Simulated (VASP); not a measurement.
Consider the following.

```
CELL_PARAMETERS angstrom
     -1.39150     1.39150     1.39150
      1.39150    -1.39150     1.39150
      1.39150     1.39150    -1.39150
ATOMIC_POSITIONS crystal
  Fe 0.00000 0.00000 0.00000
```
Starting moments (μB, in the order of the record's atoms Fe): 2.1.

Calculation: PBEsol GGA, VASP's PBE PAW potentials (set 64) (plane waves; VASP). Numerical set-up: 480 eV cut-off, 22×22×22 Γ-centred mesh, first-order Methfessel-Paxton smearing of 0.10 eV, potentials Fe.

Each row applies one change to this cell, which was relaxed at other settings and keeps the small stress of the first row; at a fixed cut-off the stress holds a Pulay part, so it need not integrate to ΔE exactly. Stress is in GPa, positive when the cell is compressed.

```json
[
 {"change": "none", "ΔE (meV/atom)": "0.0", "σxx": "1.53", "σyy": "1.53", "σzz": "1.53", "largest shear component, with its sign (GPa)": "0.00", "largest force (eV/Å)": "0.000", "moment (μB)": "2.14"},
 {"change": "isotropic strain of +0.5 %", "ΔE (meV/atom)": "0.3", "σxx": "-2.14", "σyy": "-2.14", "σzz": "-2.14", "largest shear component, with its sign (GPa)": "0.00", "largest force (eV/Å)": "0.000", "moment (μB)": "2.14"},
 {"change": "isotropic strain of -0.5 %", "ΔE (meV/atom)": "3.6", "σxx": "5.30", "σyy": "5.30", "σzz": "5.30", "largest shear component, with its sign (GPa)": "0.00", "largest force (eV/Å)": "0.000", "moment (μB)": "2.12"},
 {"change": "isotropic strain of +1.0 %", "ΔE (meV/atom)": "4.2", "σxx": "-5.45", "σyy": "-5.45", "σzz": "-5.45", "largest shear component, with its sign (GPa)": "0.00", "largest force (eV/Å)": "0.000", "moment (μB)": "2.15"},
 {"change": "isotropic strain of -1.0 %", "ΔE (meV/atom)": "11.0", "σxx": "8.95", "σyy": "8.95", "σzz": "8.95", "largest shear component, with its sign (GPa)": "0.00", "largest force (eV/Å)": "0.000", "moment (μB)": "2.09"},
 {"change": "isotropic strain of +1.5 %", "ΔE (meV/atom)": "11.4", "σxx": "-8.34", "σyy": "-8.34", "σzz": "-8.34", "largest shear component, with its sign (GPa)": "0.00", "largest force (eV/Å)": "0.000", "moment (μB)": "2.17"},
 {"change": "isotropic strain of -1.5 %", "ΔE (meV/atom)": "21.6", "σxx": "12.37", "σyy": "12.37", "σzz": "12.37", "largest shear component, with its sign (GPa)": "0.00", "largest force (eV/Å)": "0.000", "moment (μB)": "2.03"},
 {"change": "isotropic strain of +2.0 %", "ΔE (meV/atom)": "___", "σxx": "___", "σyy": "___", "σzz": "___", "largest shear component, with its sign (GPa)": "___", "largest force (eV/Å)": "___", "moment (μB)": "___"},
 {"change": "isotropic strain of -2.0 %", "ΔE (meV/atom)": "35.4", "σxx": "16.28", "σyy": "16.28", "σzz": "16.28", "largest shear component, with its sign (GPa)": "0.00", "largest force (eV/Å)": "0.000", "moment (μB)": "1.98"},
 {"change": "isotropic strain of +2.5 %", "ΔE (meV/atom)": "34.1", "σxx": "-13.18", "σyy": "-13.18", "σzz": "-13.18", "largest shear component, with its sign (GPa)": "0.00", "largest force (eV/Å)": "0.000", "moment (μB)": "2.22"},
 {"change": "isotropic strain of -2.5 %", "ΔE (meV/atom)": "___", "σxx": "___", "σyy": "___", "σzz": "___", "largest shear component, with its sign (GPa)": "___", "largest force (eV/Å)": "___", "moment (μB)": "___"},
 {"change": "isotropic strain of +3.0 %", "ΔE (meV/atom)": "49.3", "σxx": "-15.21", "σyy": "-15.21", "σzz": "-15.21", "largest shear component, with its sign (GPa)": "0.00", "largest force (eV/Å)": "0.000", "moment (μB)": "2.25"},
 {"change": "isotropic strain of -3.0 %", "ΔE (meV/atom)": "75.7", "σxx": "26.19", "σyy": "26.19", "σzz": "26.19", "largest shear component, with its sign (GPa)": "0.00", "largest force (eV/Å)": "0.000", "moment (μB)": "1.93"}
]
```

Problem. Complete the blanks.

Solution. 
- isotropic strain of +2.0 %, ΔE (meV/atom): 21.4
- isotropic strain of +2.0 %, σxx: -10.89
- isotropic strain of +2.0 %, σyy: -10.89
- isotropic strain of +2.0 %, σzz: -10.89
- isotropic strain of +2.0 %, largest shear component, with its sign (GPa): 0.00
- isotropic strain of +2.0 %, largest force (eV/Å): 0.000
- isotropic strain of +2.0 %, moment (μB): 2.19
- isotropic strain of -2.5 %, ΔE (meV/atom): 53.2
- isotropic strain of -2.5 %, σxx: 20.98
- isotropic strain of -2.5 %, σyy: 20.98
- isotropic strain of -2.5 %, σzz: 20.98
- isotropic strain of -2.5 %, largest shear component, with its sign (GPa): 0.00
- isotropic strain of -2.5 %, largest force (eV/Å): 0.000
- isotropic strain of -2.5 %, moment (μB): 1.95

Failed runs are left out, and for metals the shear rows, which the mesh's noise covers.

The compound is Fe in the bcc structure. The spin order is the one that the start imposed; others were not tried in this run.
